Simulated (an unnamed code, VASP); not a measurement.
**Ti2CF2 (Ti2CF2 MXene monolayer): VASP beside the unnamed code**

Aim: how closely do two programs agree when they are given the same cell, functional and k mesh?

Method: plane waves, with VASP 6.6.1 beside it; single point at PBE with D3(BJ), in the unnamed code.

## Step 1: The structure

The cell holds 5 atoms: 2 F, 2 Ti and 1 C. Cell: a = 3.033 Å, b = 3.033 Å, c = 22.276 Å, α = 90.0°, β = 90.0°, γ = 120.0°. Vacuum lies along c.

As a file:

```
F Ti C
1.0
     3.03275    0.00000    0.00000
    -1.51637    2.62644    0.00000
     0.00000    0.00000   22.27550
F Ti C
2 2 1
Direct
  0.33333 0.66667 0.39238
  0.66667 0.33333 0.60762
  0.66667 0.33333 0.44845
  0.33333 0.66667 0.55155
  0.00000 0.00000 0.50000
```

## Step 2: VASP: single point, PBE with D3(BJ)

With cell and atoms fixed, the geometry can't cause a difference; cores, projectors, grids and the points listed under the comparison can.

Lines of VASP's logs that name or quote its potential files are left out.

File INCAR:

```
SYSTEM = Ti2CF2
PREC = Normal
ENCUT = 520
EDIFF = 1E-06
NELM = 120
ISMEAR = -1
SIGMA = 0.05
LREAL = .FALSE.
ALGO = Fast
GGA = PE
IVDW = 12
NBANDS = 28
LASPH = .TRUE.
LORBIT = 11
LWAVE = .FALSE.
LCHARG = .TRUE.
IDIPOL = 3
LDIPOL = .TRUE.
DIPOL = 0.5 0.5 0.5
LVHAR = .TRUE.
LVACPOTAV = .TRUE.
LELF = .TRUE.
NEDOS = 1500
```

File POSCAR:

```
Ti2CF2
1.0
    3.0327463367      0.0000000000      0.0000000000
   -1.5163731683      2.6264353708      0.0000000000
    0.0000000000      0.0000000000     22.2755009081
F Ti C
2 2 1
Direct
    0.3333333333      0.6666666667      0.3923813106
    0.6666666667      0.3333333333      0.6076186894
    0.6666666667      0.3333333333      0.4484502217
    0.3333333333      0.6666666667      0.5515497783
    0.0000000000      0.0000000000      0.5000000000
```

File KPOINTS:

```
Automatic mesh
0
Gamma
12 12 1
0 0 0
```

Potentials, in the order of the species: F, Ti and C (PBE family, release 64).

Started as:

```
> mpirun -np 2 vasp_std
```

Numbers of over 12 decimals in the logs are rounded to 6 here.

The program printed:

```text
[banner, memory and clock lines left out]
running    2 mpi-ranks, on    1 nodes
 distrk:  each k-point on    2 cores,    1 groups
 distr:  one band on    1 cores,    2 groups

 POSCAR found type information on POSCAR F TiC
 POSCAR found :  3 types and       5 ions
 LDA part: xc-table for (Slater+PW92), standard interpolation
 POSCAR, INCAR and KPOINTS ok, starting setup
 FFT: planning ... GRIDC
 FFT: planning ... GRID_SOFT
 FFT: planning ... GRID
 WAVECAR not read
 entering main loop
       N       E                     dE             d eps       ncg     rms          rms(c)
DAV:   1     0.272658535506E+03    0.27266E+03   -0.98124E+03  1064   0.752E+02
DAV:   2     0.514544393974E+01   -0.26751E+03   -0.24131E+03  1200   0.198E+02
DAV:   3    -0.482351005501E+02   -0.53381E+02   -0.52330E+02  1284   0.105E+02
DAV:   4    -0.496789392698E+02   -0.14438E+01   -0.14410E+01  1280   0.209E+01
DAV:   5    -0.497039490888E+02   -0.25010E-01   -0.25005E-01  1248   0.283E+00    0.326E+01
RMM:   6    -0.396612673935E+02    0.10043E+02   -0.17910E+01  1233   0.184E+01    0.747E+00
RMM:   7    -0.393751509815E+02    0.28612E+00   -0.12253E+00  1216   0.592E+00    0.773E+00
RMM:   8    -0.392933182353E+02    0.81833E-01   -0.88694E-01  1263   0.404E+00    0.484E+00
RMM:   9    -0.391868705143E+02    0.10645E+00   -0.14618E-01  1277   0.194E+00    0.349E-01
RMM:  10    -0.391854372040E+02    0.14333E-02   -0.18535E-02  1300   0.559E-01    0.219E-01
RMM:  11    -0.391837056554E+02    0.17315E-02   -0.46506E-03  1334   0.375E-01    0.179E-01
RMM:  12    -0.391818918978E+02    0.18138E-02   -0.18009E-03  1328   0.181E-01    0.987E-02
RMM:  13    -0.391826053655E+02   -0.71347E-03   -0.30293E-03  1327   0.253E-01    0.143E-01
RMM:  14    -0.391827571761E+02   -0.15181E-03   -0.82698E-04  1323   0.154E-01    0.669E-02
RMM:  15    -0.391831852469E+02   -0.42807E-03   -0.30637E-04  1340   0.829E-02    0.378E-02
RMM:  16    -0.391835307087E+02   -0.34546E-03   -0.20579E-04  1359   0.720E-02    0.285E-02
RMM:  17    -0.391836842590E+02   -0.15355E-03   -0.21912E-05  1335   0.254E-02    0.133E-02
RMM:  18    -0.391838240053E+02   -0.13975E-03   -0.27135E-05  1322   0.242E-02    0.629E-03
RMM:  19    -0.391838783889E+02   -0.54384E-04   -0.29726E-06  1183   0.771E-03    0.377E-03
RMM:  20    -0.391838868632E+02   -0.84743E-05   -0.69830E-07  1026   0.329E-03    0.152E-03
RMM:  21    -0.391838904457E+02   -0.35826E-05   -0.15381E-07   964   0.198E-03    0.589E-04
RMM:  22    -0.391838917780E+02   -0.13323E-05   -0.13348E-07   921   0.173E-03    0.835E-04
RMM:  23    -0.391838920920E+02   -0.31393E-06   -0.24678E-08   719   0.962E-04
|                                                                             |
|           W    W    AA    RRRRR   N    N  II  N    N   GGGG   !!!           |
|           W    W   A  A   R    R  NN   N  II  NN   N  G    G  !!!           |
|           W    W  A    A  R    R  N N  N  II  N N  N  G       !!!           |
|           W WW W  AAAAAA  RRRRR   N  N N  II  N  N N  G  GGG   !            |
|           WW  WW  A    A  R   R   N   NN  II  N   NN  G    G                |
|           W    W  A    A  R    R  N    N  II  N    N   GGGG   !!!           |
|                                                                             |
|     Did not find any points to average over, which means that no vacuum     |
|     field-free region was found. Please increase the size of  your cell     |
|     in the dimension of the dipole correction to obtain accurate            |
|     workfunction values.                                                    |
|                                                                             |

   1 F= -.40281953E+02 E0= -.40273161E+02  d E =-.175852E-01
```

Parts of OUTCAR (step 2):

```text
ion  position               nearest neighbor table
   1  0.333  0.667  0.392-   3 2.15   3 2.15   3 2.15
   2  0.667  0.333  0.608-   4 2.15   4 2.15   4 2.15
   3  0.667  0.333  0.448-   5 2.09   5 2.09   5 2.09   1 2.15   1 2.15   1 2.15   4 2.89   4 2.89
                             4 2.89
   4  0.333  0.667  0.552-   5 2.09   5 2.09   5 2.09   2 2.15   2 2.15   2 2.15   3 2.89   3 2.89
                             3 2.89
   5  0.000  0.000  0.500-   3 2.09   4 2.09   4 2.09   3 2.09   3 2.09   4 2.09

  LATTYP: Found a hexagonal cell.
 ALAT       =     3.0327463367
 C/A-ratio  =     7.3449930970

 Subroutine GETGRP returns: Found 12 space group operations
 (whereof 12 operations were pure point group operations)

The static configuration has the point symmetry D_3d.

 Found     19 irreducible k-points:

   k-points           NKPTS =     19   k-points in BZ     NKDIM =     19   number of bands    NBANDS=     28

   dimension x,y,z NGX =    18 NGY =   18 NGZ =  126
   dimension x,y,z NGXF=    36 NGYF=   36 NGZF=  252

   ENCUT  =  520.0 eV  38.22 Ry    6.18 a.u.   5.64  5.64 41.42*2*pi/ulx,y,z

   NELECT =      26.0000    total number of electrons

 k-points in reciprocal lattice and weights: Automatic mesh
   0.00000000  0.00000000  0.00000000       0.007
   0.08333333  0.00000000  0.00000000       0.042
   0.16666667  0.00000000  0.00000000       0.042
   0.25000000 -0.00000000  0.00000000       0.042
   0.33333333 -0.00000000  0.00000000       0.042
   0.41666667 -0.00000000  0.00000000       0.042
   0.50000000 -0.00000000  0.00000000       0.021
   0.08333333  0.08333333  0.00000000       0.042
   0.16666667  0.08333333  0.00000000       0.083
[...]
0.33333333  0.25000000  0.00000000       0.083
   0.33333333  0.33333333  0.00000000       0.014

 dipolmoment           0.000000      0.000000     -0.000000 electrons x Angstroem

 average (electrostatic) potential at core
       1 -83.5197       2 -83.5197       3 -32.7161       4 -32.7161       5 -56.5656

 E-fermi :  -2.1674

 k-point     1 :       0.0000    0.0000    0.0000
  band No.  band energies     occupation
    ...
     10      -5.9258      2.00000
     11      -4.7328      2.00000
     12      -4.7328      2.00000
     13      -2.2374      1.60391
     14      -2.2374      1.60391
     15      -2.0298      0.11979
     16      -0.6605      0.00000
     17      -0.6605      0.00000
     18      -0.5969      0.00000
     19      -0.5969      0.00000
    ...

 k-point     2 :       0.0833    0.0000    0.0000
  band No.  band energies     occupation
    ...
     10      -5.8823      2.00000
     11      -4.9984      2.00000
     12      -4.7934      2.00000
     13      -2.3630      1.96077
     14      -2.1127      0.50155
     15      -1.9369      0.01969
     16      -0.7202      0.00000
     17      -0.6469      0.00000
     18      -0.6191      0.00000
     19      -0.5148      0.00000
    ...

 k-point     3 :       0.1667    0.0000    0.0000
  band No.  band energies     occupation
    ...
      9      -8.3176      2.00000
     10      -5.8190      2.00000
     11      -5.5730      2.00000
     12      -4.9204      2.00000
     13      -2.7311      1.99997
     14      -1.7834      0.00092
     15      -1.6565      0.00007
     16      -0.7477      0.00000
     17      -0.6464      0.00000
     18      -0.5607      0.00000
    ...

 Edisp (eV)   -1.09806

  Total       0.00324     0.00324    -0.10195     0.00000     0.00000    -0.00000
  in kB       0.02928     0.02928    -0.92056     0.00000     0.00000    -0.00000
  external pressure =       -0.29 kB  Pullay stress =        0.00 kB

  energy-cutoff  :      520.00
  volume of cell :      177.43
      direct lattice vectors                 reciprocal lattice vectors
     3.032746337  0.000000000  0.000000000     0.329734138  0.190372094  0.000000000
    -1.516373168  2.626435371  0.000000000     0.000000000  0.380744187  0.000000000
     0.000000000  0.000000000 22.275500908     0.000000000  0.000000000  0.044892369

 POSITION                                       TOTAL-FORCE (eV/Angst)
 -----------------------------------------------------------------------------------
     -0.00000      1.75096      8.74049         0.000000      0.000000      0.001543
      1.51637      0.87548     13.53501        -0.000000     -0.000000     -0.001543
      1.51637      0.87548      9.98945         0.000000     -0.000000     -0.002120
     -0.00000      1.75096     12.28605        -0.000000      0.000000      0.002120
      0.00000      0.00000     11.13775         0.000000      0.000000      0.000000
 -----------------------------------------------------------------------------------
    total drift:                               -0.000000      0.000000      0.000000

  FREE ENERGIE OF THE ION-ELECTRON SYSTEM (eV)
  ---------------------------------------------------
  free  energy   TOTEN  =       -40.2819532853 eV

  energy  without entropy=      -40.2643681063  energy(sigma->0) =      -40.27316070

 vacuum level on the upper side and lower side of the slab         2.807         2.807

 total charge
# of ion       s       p       d       tot
------------------------------------------
    1        1.739   4.345   0.000   6.084
    2        1.739   4.345   0.000   6.084
    3        0.462   0.775   2.717   3.954
    4        0.462   0.775   2.717   3.954
    5        0.896   1.578   0.000   2.474
--------------------------------------------------
tot          5.298  11.818   5.434  22.550

[... 3 further parts left out ...]
```

This run has no spin polarisation, although Ti can carry a moment. The data set Ti keeps the semicore shell frozen, which is cheaper and a little less accurate.

## Step 3: unnamed code: single point, PBE with D3(BJ)

The unnamed code runs on its default PAW (the set named soft_2) files.

The same cell, functional, mesh and smearing now go to the unnamed code, which takes its cutoff from its data sets.

File input.yaml:

```yaml
crystal:
  lattice:
    - [3.0327463367, 0.0, 0.0]
    - [-1.5163731683, 2.6264353708, 0.0]
    - [0.0, 0.0, 22.2755009081]
  atoms:
    - { symbol: F, position: [0.3333333333, 0.6666666667, 0.3923813106] }
    - { symbol: F, position: [0.6666666667, 0.3333333333, 0.6076186894] }
    - { symbol: Ti, position: [0.6666666667, 0.3333333333, 0.4484502217] }
    - { symbol: Ti, position: [0.3333333333, 0.6666666667, 0.5515497783] }
    - { symbol: C, position: [0.0, 0.0, 0.5] }
hamiltonian:
  xc: pbe
  pseudopotentials: { kind: paw }
  dispersion: d3bj
kpoints:
  mp_grid: { grid: [12, 12, 1] }
scf:
  occupations: { method: fermi_dirac, width: 0.05 }
  n_extra_bands: 5
efield:
  axis: 3
  dipole_correction: true
  ramp_width: 0.04
output:
  forces: true
  eigenvalues: true
  write_density: true
  write_potential: true
  elf: true
  volumetric_format: npy
```

Started as:

```
> dft run input.yaml --threads 2 --pin off --max-ram 4608MiB --backend cpu --events-out ev --progress --plain --runs-dir out
```

The program printed:

```text
scf.n_extra_bands = 5 over 21 filled bands (N_el = 42.0): the run solves 26 bands
Engine: dft, aarch64-unknown-linux-gnu
Pseudopotentials: kind: paw
Pseudopotential: F, paw, valence charge 7, recommended cutoff 420 eV (normal), F.paw
Pseudopotential: Ti, paw, valence charge 12, recommended cutoff 420 eV (normal), Ti.paw
Pseudopotential: C, paw, valence charge 4, recommended cutoff 420 eV (normal), C.paw
Functional definition: PBE
  parameter kappa = 0.804
  parameter beta = 0.066725
  exchange = pbe_x(kappa = kappa, mu = beta*pi^2/3)
  correlation = pbe_c(beta = beta)
Crystal: 5 atoms, lattice volume = 177.431 Å³
Basis set: ecut = 420 eV, 3447 PW (Γ), exchange–correlation on 48×48×300 points (8 copies of the dense FFT grid, shifted against one another)
Bands: 26, of which v1, the nominal top of the filled ones, is band 21 counted from 1 (20 counted from 0)
Symmetry: 6 space group operations
k-points: 19 of 144 (time reversal used)
Non-local potential: F, projectors of the file, l = 0: 2, l = 1: 2, l = 2: 1
Non-local potential: Ti, projectors of the file, l = 0: 3, l = 1: 2, l = 2: 3, l = 3: 1
Non-local potential: C, projectors of the file, l = 0: 2, l = 1: 2, l = 2: 1
PAW form: soft (Blöchl's): semilocal exchange-correlation on the pseudo side does not see the compensation charge
PAW one-centre angular grid: F, 110 points (default); XC on 64 Gauss nodes
PAW one-centre angular grid: Ti, 590 points (default); XC on 64 Gauss nodes
PAW one-centre angular grid: C, 110 points (default); XC on 64 Gauss nodes
Initial density: superposition of atomic densities (neutral atoms: chi_scale 0, normalization atom), corrected by the library's trained network
Initial wavefunctions: pseudopotential atomic-orbital guess
Functional: x = pbe(κ = 0.804, μ = 0.219515), c = pbe(β = 0.066725)
SCF iter   1: F=—  HF=-6873.568218 eV  |F-HF|=—  |Δ(HF+E_count)|=         —  Δρ=2.52e-3  dr2=1.48e-2  ethr=1.77e-3  p=0.000 e·Å  D=7.53e-14 V/Å  ΔV_dip=-0.00 eV  dr2_dipole=3.89e-9  V_vac-E_F(+/−)=4.99/4.99 eV  ⟨swp⟩=7.3  Hψ=2388  notcnv=0
efield: sawtooth ramp at fractional position 0.9800 (placed from the atoms, in the widest stretch of the axis that holds none; the zero of the levels goes with the place), width 0.0400; the density the first Hamiltonian is built on has a dipole p = 0.000 e·Å; the dipole correction subtracts the counter field D = 7.53e-14 V/Å, which shifts the + side's vacuum level by -0.00 eV against the − side's; the planar-averaged density in the ramp window peaks in size at 2.2e-5 e/Å³
preconditioner: auto → LDOS  [metal: Δε(μ)=0.057 eV  Ē_g=7.395 eV  σ=0.050 eV  W_gap=0.27  n_scr=14 (ndim 8)  ℏωp=13.1 eV  f_vac=0.680  D(μ)=2.20/eV (n_scr^D=10)  β→1.0]
SCF iter   2: F=—  HF=-6873.567019 eV  |F-HF|=—  |Δ(HF+E_count)|=   1.20e-3  Δρ=1.59e-3  dr2=3.02e-3  ethr=3.53e-5  p=0.000 e·Å  D=4.99e-5 V/Å  ΔV_dip=-0.00 eV  dr2_dipole=4.49e-9  V_vac-E_F(+/−)=4.61/4.61 eV  ⟨swp⟩=2.9  Hψ=1310  notcnv=0  defer=3
SCF iter   3: F=—  HF=-6873.566042 eV  |F-HF|=—  |Δ(HF+E_count)|=   9.77e-4  Δρ=6.51e-4  dr2=4.59e-4  ethr=7.19e-6  p=0.000 e·Å  D=2.92e-6 V/Å  ΔV_dip=-0.00 eV  dr2_dipole=8.63e-12  V_vac-E_F(+/−)=4.72/4.72 eV  ⟨swp⟩=2.0  Hψ=923  notcnv=0  defer=3
SCF iter   4: F=—  HF=-6873.565905 eV  |F-HF|=—  |Δ(HF+E_count)|=   1.37e-4  Δρ=7.81e-5  dr2=8.53e-6  ethr=1.09e-6  p=0.000 e·Å  D=9.73e-7 V/Å  ΔV_dip=-0.00 eV  dr2_dipole=6.23e-11  V_vac-E_F(+/−)=4.70/4.70 eV  ⟨swp⟩=2.4  Hψ=899  notcnv=0  defer=3
SCF iter   5: F=—  HF=-6873.566014 eV  |F-HF|=—  |Δ(HF+E_count)|=   1.09e-4  Δρ=2.69e-5  dr2=1.12e-6  ethr=2.03e-8  p=-0.000 e·Å  D=-3.58e-7 V/Å  ΔV_dip=0.00 eV  dr2_dipole=4.66e-11  V_vac-E_F(+/−)=4.70/4.70 eV  ⟨swp⟩=3.1  Hψ=911  notcnv=0  defer=3
SCF iter   6: F=—  HF=-6873.566015 eV  |F-HF|=—  |Δ(HF+E_count)|=   8.91e-7  Δρ=8.67e-6  dr2=1.03e-7  ethr=2.67e-9  p=-0.000 e·Å  D=-3.95e-7 V/Å  ΔV_dip=0.00 eV  dr2_dipole=2.01e-11  V_vac-E_F(+/−)=4.70/4.70 eV  ⟨swp⟩=2.3  Hψ=769  notcnv=0  defer=3
SCF iter   7: F=-6873.566015 eV  HF=-6873.566015 eV  |F-HF|=4.06e-8  |Δ(HF+E_count)|=   5.39e-7  Δρ=2.65e-6  dr2=1.15e-8  ethr=2.38e-10  p=-0.000 e·Å  D=-1.44e-7 V/Å  ΔV_dip=0.00 eV  dr2_dipole=3.17e-12  V_vac-E_F(+/−)=4.70/4.70 eV  ⟨swp⟩=13.3  Hψ=4090  notcnv=0
SCF 1 converged in 7 iterations: F = -6873.566015 eV  dr2 = 1.15e-8
  greatest PAW one-centre occupation: 0.999 electrons in one spin orbital (limit 2), on the Ti atom at site 2 (counted from 0), in its partial waves of l = 0
WARN: The output density's exchange-correlation potential varies sharply where the density is thin. Do not read a vacuum level from v_tot or v_xc, or from such a field of the output density. On a cell that repeats whose density bears no net charge and no dipole along the vacuum's axis use v_es (v_loc + v_h of the components); under efield.dipole_correction with no amplitude use v_es + v_field, which holds any externa [...]
SCF converged after 7 iterations
Free energy (F): -6873.566015 eV
Harris-Foulkes:  -6873.566015 eV  (|F-HF|=4.06e-8)
Internal energy: -6873.548506 eV  (E = F + TS)
E sigma→0 (E₀):  -6873.557261 eV
Entropy (-TS):   -0.017510 eV (-3.502 meV/atom)
Fermi energy:    0.489882 eV
Dipole field:    D = 0.000002 V/Å  (p = 0.000002 e·Å, saw-weighted, corrected)
Work function:   Φ+ = 4.6951 eV   Φ− = 4.6952 eV
Levels:          The Fermi level and band energies are counted from a zero that moves with the ramp; work functions are not
--- Per-component energies (eV) ---
  E_band       = -846.336823
  E_kinetic    = 1051.546753
  E_local      = -43182.205022  (includes V_loc(G=0)·N_el)
  E_nonlocal   = 187.163702
  E_hartree    = 21043.908272
  E_xc         = -405.725834
  E_vxc        = -512.270461  (∫ρ·V_xc dr)
  E_paw        = -2594.086732  (= ΣΔE_a)
  E_vpaw       = -478.390636  (= ΣTr[D̂ρ^β])
  E_aug_tail   = 0.004312  (compensation charges beyond the density's cutoff)
  E_efield     = 0.000000  (sawtooth field / dipole correction)
  E_vefield    = 0.000000  (∫n·V_field dr)
  E_ewald      = 17026.944204
  E_disp       = -1.098161  (pairwise vdW)
  E_smearing   = -0.017510  (= −TS)
  E_closure    = -0.000000  (closes the sum)
  Σ components = -6873.566015   (vs F -6873.566015, Δ=0.00e0)
--- Forces (eV/Å), atoms counted from 1 ---
  atom   1  F      0.00000000     0.00000000    -0.05352510
  atom   2  F     -0.00000000    -0.00000000     0.05352357
  atom   3  Ti    -0.00000000    -0.00000000     0.27539078
  atom   4  Ti     0.00000000     0.00000000    -0.27539019
  atom   5  C      0.00000000    -0.00000000    -0.00000293
  max |Σ_I F_I| component: 3.87e-6 eV/Å
--- Band table (eV; the first three rows and the last of 19) ---
  k-point 0: bands = [... 17 lower, -3.4073, -2.1407, -2.1407, 0.4454, 0.4454, 0.6342, 2.0473, 2.0473, ... 1 higher]
  k-point 1: bands = [... 17 lower, -3.3586, -2.3985, -2.1948, 0.3083, 0.5691, 0.7258, 1.9769, 2.0571, ... 1 higher]
  k-point 2: bands = [... 17 lower, -3.2772, -2.9610, -2.3088, -0.0764, 0.8997, 1.0038, 1.9392, 2.0437, ... 1 higher]
  k-point 18: bands = [... 17 lower, -3.9778, -3.9778, -3.0337, 0.8876, 1.5093, 1.5093, 2.4451, 2.4451, ... 1 higher]
```

Run time: 9.2 s. Hardware: 2 threads of Arm Neoverse N1, shared host; peak memory 0.42 GiB; 18 s of CPU time.

## Step 4: Comparison

Known differences besides the PAW data sets themselves: the data sets hold 42 valence electrons in the unnamed code (default PAW (the set named soft_2) files) and 26 in VASP; the cutoff is 420 eV in the unnamed code and 520 eV in VASP (PREC = Normal). Total energies have different zeros and are not compared.

Compared:

| quantity | unnamed code | VASP | difference |
| --- | --- | --- | --- |
| work function, lower of the two faces (eV) | 4.70 | 4.97 | -0.28 |
| work function, higher of the two faces (eV) | 4.70 | 4.97 | -0.28 |

At this near-relaxed geometry the largest component of a force difference is 278 meV/Å.

## Step 5: Further runs

The difference is large enough to ask for its cause, so further runs change the set-up of one program at a time, as the table lists.

| run | r.m.s. force difference (meV/Å) |
| --- | --- |
| as above | 103 |
| unnamed code's larger PAW set (cutoff 1300 eV) | 102 |
| norm-conserving potentials (cutoff 1320 eV) | 99 |

Wall times of the further runs, in the table's order: the unnamed code 65 s and the unnamed code 59 s, on 2 threads of Arm Neoverse N1, shared host.

## Step 6: What came out

```
r.m.s. force difference (single point, PBE with D3(BJ)) : 103 meV/Å
```

What this shows: The r.m.s. force difference is 103 meV/Å (single point, PBE with D3(BJ)), beyond the 12 meV/Å picked in this series as the mark of a large difference. For single point, PBE with D3(BJ): no further run halves the r.m.s. force difference; only the unnamed code's side was varied, and the unnamed code's runs with other potentials lie closer to each other than to VASP, which for this quantity points to VASP's side; this was not tested here. How closely two codes agree says nothing of how well the functional describes the real material.

[Lines on the potential files, build, host, timing and source positions are cut from VASP's logs without a mark.]

[Logs are printed without paths, hosts, clocks, repeated set-up lines and the standing remarks that a program may print on its own settings, such as how far it seeks lower states.]

[Hosts, paths, dates, database ids (printed as entryN), source tags and the programs' standing remarks are cut or masked in the printed files.]
